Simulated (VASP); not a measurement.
# ZrS2: G0W0 gap of a sheet against vacuum, part 2 of 5

How does the G0W0 gap of a single sheet of ZrS2 depend on the vacuum between its repeats?

VASP 6.6.1, plane waves and PAW; the level of theory is named at each step.

So far. Step 2 (Relaxation): At PBE, with these data sets, the largest force is down to 0.0059 eV/Å. The lattice constant was typed and isn't relaxed: the sheet is stretched, by 6.2 N/m.

## (3) Ground state

This step: PBE; plane waves and PAW (Zr_sv_GW, S_GW) (VASP 6.6.1).

The orbitals come from a self-consistent PBE run with a tight EDIFF and a narrow smearing. KPOINTS_OPT adds the bands along a path, which shows whether the mesh holds the band edges.

The input, INCAR:

```
SYSTEM = ZrS2
PREC = Accurate
ENCUT = 370
EDIFF = 1E-08
NELM = 100
ISMEAR = 0
SIGMA = 0.01
LREAL = .FALSE.
ALGO = Normal
GGA = PE
NBANDS = 18
LASPH = .TRUE.
LORBIT = 11
LWAVE = .TRUE.
LCHARG = .FALSE.
KPAR = 8
```

The input, POSCAR:

```
ZrS2
1.0
    4.0833875000      0.0000000000      0.0000000000
   -2.0416937500      3.5363173085      0.0000000000
    0.0000000000      0.0000000000     11.0000000000
Zr S
1 2
Direct
    0.0000000000      0.0000000000      0.5000000000
    0.3333333333      0.6666666667      0.6128192747
    0.6666666667      0.3333333333      0.3871807253
```

The input, KPOINTS:

```
Automatic mesh
0
Gamma
9 9 1
0 0 0
```

The input, KPOINTS_OPT:

```
Line mode
12
Line-mode
Reciprocal
  0.00000000   0.00000000   0.00000000 GAMMA
  0.50000000   0.00000000   0.00000000 M

  0.50000000   0.00000000   0.00000000 M
  0.33333333   0.33333333   0.00000000 K

  0.33333333   0.33333333   0.00000000 K
  0.00000000   0.00000000   0.00000000 GAMMA

  0.00000000   0.00000000   0.00000000 GAMMA
  0.00000000   0.00000000   0.50000000 A

  0.00000000   0.00000000   0.50000000 A
  0.50000000   0.00000000   0.50000000 L

  0.50000000   0.00000000   0.50000000 L
  0.33333333   0.33333333   0.50000000 H

  0.33333333   0.33333333   0.50000000 H
  0.00000000   0.00000000   0.50000000 A

  0.50000000   0.00000000   0.50000000 L
  0.50000000   0.00000000   0.00000000 M

  0.33333333   0.33333333   0.00000000 K
  0.33333333   0.33333333   0.50000000 H
```

The projector-augmented-wave data sets are Zr_sv_GW and S_GW (PBE family, release 64).

The run is started by

```bash
mpirun -np 8 vasp_std
```

The program printed:

```text
[banner, memory and clock lines left out]
running    8 mpi-ranks, on    1 nodes
 distrk:  each k-point on    1 cores,    8 groups
 distr:  one band on    1 cores,    1 groups

 POSCAR found type information on POSCAR ZrS
 POSCAR found :  2 types and       3 ions
 [... a notice as in an earlier step ...]

 LDA part: xc-table for (Slater+PW92), standard interpolation
 POSCAR, INCAR and KPOINTS ok, starting setup
 FFT: planning ... GRIDC
 FFT: planning ... GRID_SOFT
 FFT: planning ... GRID
 WAVECAR not read
 entering main loop
       N       E                     dE             d eps       ncg     rms          rms(c)
DAV:   1     0.166554563181E+03    0.16655E+03   -0.94323E+03   504   0.823E+02
DAV:   2    -0.105103878696E+02   -0.17706E+03   -0.17281E+03   662   0.265E+02
DAV:   3    -0.269787126073E+02   -0.16468E+02   -0.16436E+02   614   0.805E+01
DAV:   4    -0.273690913131E+02   -0.39038E+00   -0.39011E+00   816   0.155E+01
DAV:   5    -0.273702511056E+02   -0.11598E-02   -0.11594E-02   626   0.673E-01    0.809E+00
DAV:   6    -0.226529616766E+02    0.47173E+01   -0.13917E+01   636   0.178E+01    0.296E+00
DAV:   7    -0.225774416499E+02    0.75520E-01   -0.12308E+00   624   0.620E+00    0.174E+00
DAV:   8    -0.225720300843E+02    0.54116E-02   -0.22648E-01   590   0.294E+00    0.572E-01
DAV:   9    -0.225650470062E+02    0.69831E-02   -0.11793E-01   648   0.169E+00    0.253E-01
DAV:  10    -0.225624247891E+02    0.26222E-02   -0.15573E-02   586   0.729E-01    0.732E-02
DAV:  11    -0.225625185018E+02   -0.93713E-04   -0.10392E-03   580   0.223E-01    0.267E-02
DAV:  12    -0.225625656222E+02   -0.47120E-04   -0.23816E-04   608   0.988E-02    0.208E-02
DAV:  13    -0.225626340833E+02   -0.68461E-04   -0.20830E-04   628   0.695E-02    0.143E-02
DAV:  14    -0.225627163091E+02   -0.82226E-04   -0.78219E-05   574   0.448E-02    0.937E-03
DAV:  15    -0.225627445510E+02   -0.28242E-04   -0.34893E-05   580   0.265E-02    0.273E-03
DAV:  16    -0.225627503264E+02   -0.57753E-05   -0.29771E-06   626   0.886E-03    0.509E-04
DAV:  17    -0.225627507259E+02   -0.39957E-06   -0.21089E-07   670   0.251E-03    0.449E-04
DAV:  18    -0.225627507883E+02   -0.62320E-07   -0.36883E-08   608   0.115E-03    0.210E-04
DAV:  19    -0.225627508025E+02   -0.14245E-07   -0.91611E-09   486   0.527E-04    0.383E-05
DAV:  20    -0.225627508051E+02   -0.26089E-08   -0.12343E-09   310   0.267E-04
   1 F= -.22562751E+02 E0= -.22562751E+02  d E =-.236577-166
 Start KPOINTS_OPT (optional k-point list driver)
k-point batch [1-12\108]
       N       E                     dE             ncg
DAV:   1    -0.212346644507E+04   -0.56376E+04      504
DAV:   2    -0.424287483483E+04   -0.21194E+04      638
DAV:   3    -0.443654546738E+04   -0.19367E+03      626
DAV:   4    -0.444301881070E+04   -0.64733E+01      768
DAV:   5    -0.444307091432E+04   -0.52104E-01      614
DAV:   6    -0.444307283420E+04   -0.19199E-02      732
DAV:   7    -0.444307285013E+04   -0.15926E-04      656
DAV:   8    -0.444307285074E+04   -0.61139E-06      732
DAV:   9    -0.444307285075E+04   -0.73551E-08      548
[...]
k-point batch [97-108\108]
       N       E                     dE             ncg
DAV:   1    -0.242883692588E+04   -0.10242E+05      528
DAV:   2    -0.432428826964E+04   -0.18955E+04      674
DAV:   3    -0.446199945600E+04   -0.13771E+03      624
DAV:   4    -0.446719531737E+04   -0.51959E+01      770
DAV:   5    -0.446721208590E+04   -0.16769E-01      596
DAV:   6    -0.446721237039E+04   -0.28449E-03      682
DAV:   7    -0.446721237750E+04   -0.71079E-05      670
DAV:   8    -0.446721237763E+04   -0.12547E-06      642
DAV:   9    -0.446721237763E+04   -0.17044E-08      494
 writing wavefunctions
```

Wall time 36 s (8 MPI ranks of Intel Xeon Platinum 8488C (Sapphire Rapids), shared host); peak memory 2.2 GiB.

From OUTCAR (step 3):

```text
The static configuration has the point symmetry D_3d.

 Found     12 irreducible k-points:

   k-points           NKPTS =     12   k-points in BZ     NKDIM =     12   number of bands    NBANDS=     18

   dimension x,y,z NGX =    28 NGY =   28 NGZ =   70
   dimension x,y,z NGXF=    56 NGYF=   56 NGZF=  140

   ENCUT  =  370.0 eV  27.19 Ry    5.21 a.u.   6.40  6.40 17.25*2*pi/ulx,y,z

   NELECT =      24.0000    total number of electrons

 E-fermi :  -1.4838

 k-point     1 :       0.0000    0.0000    0.0000
  band No.  band energies     occupation
    ...
      8      -4.6481      2.00000
      9      -4.4839      2.00000
     10      -2.0044      2.00000
     11      -1.9669      2.00000
     12      -1.9669      2.00000
     13      -0.2664      0.00000
     14      -0.2664      0.00000
     15       0.9414      0.00000
     16       3.4519      0.00000
     17       3.5115      0.00000
    ...

 k-point     2 :       0.1111    0.0000    0.0000
  band No.  band energies     occupation
    ...
      8      -4.5686      2.00000
      9      -4.4089      2.00000
     10      -2.4864      2.00000
     11      -2.2046      2.00000
     12      -1.8647      2.00000
     13      -0.0948      0.00000
     14       0.0144      0.00000
     15       1.0499      0.00000
     16       2.8699      0.00000
     17       3.3470      0.00000
    ...

  Total       -5.6210271     -5.6210271     -0.0375200     -0.0000000      0.0000000      0.0000000
  in kB      -56.6972190    -56.6972190     -0.3784502     -0.0000000      0.0000000      0.0000000
  external PRESSURE =     -37.9242961 kB  Pullay stress =       0.0000000 kB

  energy-cutoff  :      370.00
  volume of cell :      158.84
      direct lattice vectors                 reciprocal lattice vectors
     4.083387500  0.000000000  0.000000000     0.244894711  0.141390027  0.000000000
    -2.041693750  3.536317309  0.000000000     0.000000000  0.282780054  0.000000000
     0.000000000  0.000000000 11.000000000     0.000000000  0.000000000  0.090909091

 POSITION                                       TOTAL-FORCE (eV/Angst)
 -----------------------------------------------------------------------------------
      0.00000      0.00000      5.50000         0.000000      0.000000      0.000000
     -0.00000      2.35754      6.74101        -0.000000     -0.000000      0.002056
      2.04169      1.17877      4.25899         0.000000      0.000000     -0.002056
 -----------------------------------------------------------------------------------
    total drift:                               -0.000000     -0.000000      0.000000

  FREE ENERGIE OF THE ION-ELECTRON SYSTEM (eV)
  ---------------------------------------------------
  free  energy   TOTEN  =       -22.5627508051 eV

  energy  without entropy=      -22.5627508051  energy(sigma->0) =      -22.56275081

 total charge
# of ion       s       p       d       f       tot
--------------------------------------------------
    1        2.389   5.758   0.914   0.014   9.076
    2        1.321   2.357   0.019   0.000   3.697
    3        1.321   2.357   0.019   0.000   3.697
--------------------------------------------------
tot          5.032  10.472   0.952   0.014  16.470

[... 2 parts as in an earlier step ...]

[... 7 further parts left out ...]
```

This step gave:

```
free energy (TOTEN)               : -22.56 eV
Fermi energy                      : -1.484 eV
least gap on mesh and path        : 1.389 eV
least direct gap on mesh and path : 1.701 eV
```

The highest empty bands on the path are converged less tightly, to about 0.1 eV. Electronic bands along the path, in eV, zero at the valence-band top; v1 is the highest filled band, c1 the lowest empty one:

```
          point     v4     v3     v2     v1    c1    c2    c3    c4
              Γ  -2.83  -0.35  -0.31  -0.31  1.39  1.39  2.60  5.11
0.45 of the way  -2.64  -1.59  -0.98  -0.05  1.70  2.15  2.76  3.99
              M  -2.26  -1.45  -1.39  -0.61  1.70  2.15  2.34  4.77
0.45 of the way  -2.05  -1.80  -1.22  -0.72  1.74  2.36  2.41  4.57
              K  -2.85  -1.20  -1.20  -1.12  1.58  2.63  2.63  4.42
0.55 of the way  -2.60  -1.64  -1.27   0.00  1.89  2.19  2.68  4.10
              Γ  -2.83  -0.35  -0.31  -0.31  1.39  1.39  2.60  5.11
0.45 of the way  -2.83  -0.35  -0.31  -0.31  1.39  1.39  2.60  5.17
              A  -2.83  -0.35  -0.31  -0.31  1.39  1.39  2.60  5.17
0.45 of the way  -2.64  -1.59  -0.98  -0.05  1.70  2.15  2.76  3.98
              L  -2.26  -1.45  -1.39  -0.61  1.70  2.15  2.34  4.77
0.45 of the way  -2.05  -1.80  -1.22  -0.72  1.74  2.36  2.41  4.57
              H  -2.85  -1.20  -1.20  -1.12  1.58  2.63  2.63  4.42
0.45 of the way  -2.51  -1.65  -1.44  -0.09  1.95  2.36  2.50  4.21
              A  -2.83  -0.35  -0.31  -0.31  1.39  1.39  2.60  5.17
      jump to L  -2.26  -1.45  -1.39  -0.61  1.70  2.15  2.34  4.77
0.55 of the way  -2.26  -1.45  -1.39  -0.61  1.70  2.15  2.34  4.77
              M  -2.26  -1.45  -1.39  -0.61  1.70  2.15  2.34  4.77
      jump to K  -2.85  -1.20  -1.20  -1.12  1.58  2.63  2.63  4.42
0.55 of the way  -2.85  -1.20  -1.20  -1.12  1.58  2.63  2.63  4.42
              H  -2.85  -1.20  -1.20  -1.12  1.58  2.63  2.63  4.42
```

The electronic bands as a text plot (rows in eV, shown from -3.7 to 4.0 only):

```
    3.8 |                              ++
    3.5 |
    3.2 |
    2.9 |  ++                ++       ++               ++
    2.5 |++  +++   ++++++++++  +++++++  ++    +++++++++  +++  +++
    2.2 |    +++++++     ++++          ++++++++     +++     ++
    1.9 |  ++      +     ++++++       +      +      +++++
    1.6 |++++++++++ +++++     ++    +++++++++ ++++++    +++ +++++
    1.3 |                       ++++                       +
    0.9 |
    0.6 |
    0.3 |
    0.0 |  ***             ****       ***            ****
   -0.3 |**   ***        **    *******   **         *    ***
   -0.7 | ***    ****   *     *      **    *****   *    **  **
   -1.0 |  * *       ***     **        **       ***    **     ***
   -1.3 |   * ************ ***        *  ***************    *****
   -1.6 |    ***  * **  *****          ***   * *   ****
   -1.9 |         **                         **
   -2.3 |      ***  *                     ***  *            **
   -2.6 |  ****** **** ********       *****  ** * *******
   -2.9 |****        *******************       *************  ***
   -3.2 |    **      *****              **     ** ***
   -3.6 |      ******                     *****             **
         Γ       M    K         Γ  A        L    H        A|LM|KH
```

The cell has a gap of 1.39 eV on mesh and path; the in-plane stress times the cell height is -6.2 N/m (compression positive), so the typed lattice constant isn't this level's equilibrium. Spin-orbit coupling is left out, which can shift or reorder these edges.

## (4) Empty bands, box 11 Å

The next step needs empty bands that the ground-state run didn't converge, so the Hamiltonian is diagonalised exactly for NBANDS bands, in a single step. LOPTICS writes the k-derivatives of the orbitals (WAVEDER), which give the long-wavelength limit of the screening.

The input, INCAR:

```
SYSTEM = ZrS2
PREC = Accurate
ENCUT = 370
ISMEAR = 0
SIGMA = 0.01
LREAL = .FALSE.
GGA = PE
NBANDS = 312
LASPH = .TRUE.
ALGO = Exact
NELM = 1
LWAVE = .TRUE.
LCHARG = .FALSE.
LOPTICS = .TRUE.
NEDOS = 1000
CSHIFT = 0.1
```

POSCAR is that of step 3.

KPOINTS is that of step 3.

The run is started by

```bash
mpirun -np 8 vasp_std
```

The program printed:

```text
[banner, memory and clock lines left out]
running    8 mpi-ranks, on    1 nodes
 distrk:  each k-point on    8 cores,    1 groups
 distr:  one band on    1 cores,    8 groups

 POSCAR found type information on POSCAR ZrS
 POSCAR found :  2 types and       3 ions
 [... a notice as in an earlier step ...]

 LDA part: xc-table for (Slater+PW92), standard interpolation
 found WAVECAR, reading the header
  number of bands has changed, file:    18 present:   312
  trying to continue reading WAVECAR, but it might fail
 POSCAR, INCAR and KPOINTS ok, starting setup
 FFT: planning ... GRIDC
 FFT: planning ... GRID_SOFT
 FFT: planning ... GRID
 reading WAVECAR
 random initialization beyond band           18
 the WAVECAR file was read successfully
 initial charge from wavefunction
 entering main loop
       N       E                     dE             d eps       ncg     rms          rms(c)
DIA:   1    -0.225627508053E+02   -0.22563E+02    0.00000E+00     0   0.000E+00
   1 F= -.22562751E+02 E0= -.22562751E+02  d E =-.173487E-70
 writing wavefunctions
 optical routines
 imaginary and real dielectric function
 recalculating local potential from charge density
 direction            1
 direction            2
 direction            3
```

It took 88 s on 8 MPI ranks; peak memory 3.3 GiB; 11 min of CPU time.

Parts of OUTCAR (step 4):

```text
The static configuration has the point symmetry D_3d.

 Found     12 irreducible k-points:

   k-points           NKPTS =     12   k-points in BZ     NKDIM =     12   number of bands    NBANDS=    312

   NELECT =      24.0000    total number of electrons

 E-fermi :  -1.5531

 k-point     3 :       0.2222   -0.0000    0.0000
  band No.  band energies     occupation
    ...
      8      -4.3585      2.00000
      9      -4.2965      2.00000
     10      -3.2229      2.00000
     11      -2.6165      2.00000
     12      -1.7007      2.00000
     13       0.0419      0.00000
     14       0.4763      0.00000
     15       1.1123      0.00000
     16       2.3424      0.00000
     17       3.1064      0.00000
    ...

 k-point     4 :       0.3333   -0.0000    0.0000
  band No.  band energies     occupation
    ...
      8      -4.2590      2.00000
      9      -4.1056      2.00000
     10      -3.2710      2.00000
     11      -2.9367      2.00000
     12      -1.8953      2.00000
     13       0.0770      0.00000
     14       0.6984      0.00000
     15       0.8712      0.00000
     16       2.5119      0.00000
     17       3.1165      0.00000
    ...

  Total       -5.6210001     -5.6210001     -0.0370933      0.0000000      0.0000000     -0.0000000
  in kB      -56.6969467    -56.6969467     -0.3741467      0.0000000      0.0000000     -0.0000000
  external PRESSURE =     -37.9226800 kB  Pullay stress =       0.0000000 kB

 POSITION                                       TOTAL-FORCE (eV/Angst)
 -----------------------------------------------------------------------------------
      0.00000      0.00000      5.50000         0.000000      0.000000      0.000000
     -0.00000      2.35754      6.74101         0.000000      0.000000      0.002022
      2.04169      1.17877      4.25899        -0.000000      0.000000     -0.002022
 -----------------------------------------------------------------------------------
    total drift:                               -0.000000     -0.000000      0.000000

  FREE ENERGIE OF THE ION-ELECTRON SYSTEM (eV)
  ---------------------------------------------------
  free  energy   TOTEN  =       -22.5627508053 eV

  energy  without entropy=      -22.5627508053  energy(sigma->0) =      -22.56275081

 plasma frequency squared (from intraband transitions) (eV^2)
  --------------------------------------------------------------------------------------
       0.000       0.000       0.000
       0.000       0.000      -0.000
       0.000      -0.000       0.000

[... 9 parts as in an earlier step ...]

[... 3 further parts left out ...]
```

The gap is read on the k-mesh alone, so it is an upper bound where the band edges lie off the mesh.

This step gave:

```yaml
gap_on_the_k_mesh: 1.411 eV
least_direct_gap_on_the_k_mesh: 1.701 eV
```

WAVECAR now holds 312 bands for 24 electrons.

(Part 2 of 5 ends here.)

[Lines on the potential files, build, host, timing and source positions are cut from VASP's logs without a mark.]

[Logs are printed without paths, hosts, clocks, repeated set-up lines and the standing remarks that a program may print on its own settings, such as how far it seeks lower states.]

[Hosts, paths, dates, database ids (printed as entryN), source tags and the programs' standing remarks are cut or masked in the printed files.]

[Pressures printed for these runs are not shown converged in the cutoff: they can be off by several GPa and have the wrong sign.]

[In band tables of VASP the shares of atoms and orbitals are scaled to a sum of 1 inside the atoms' spheres.]
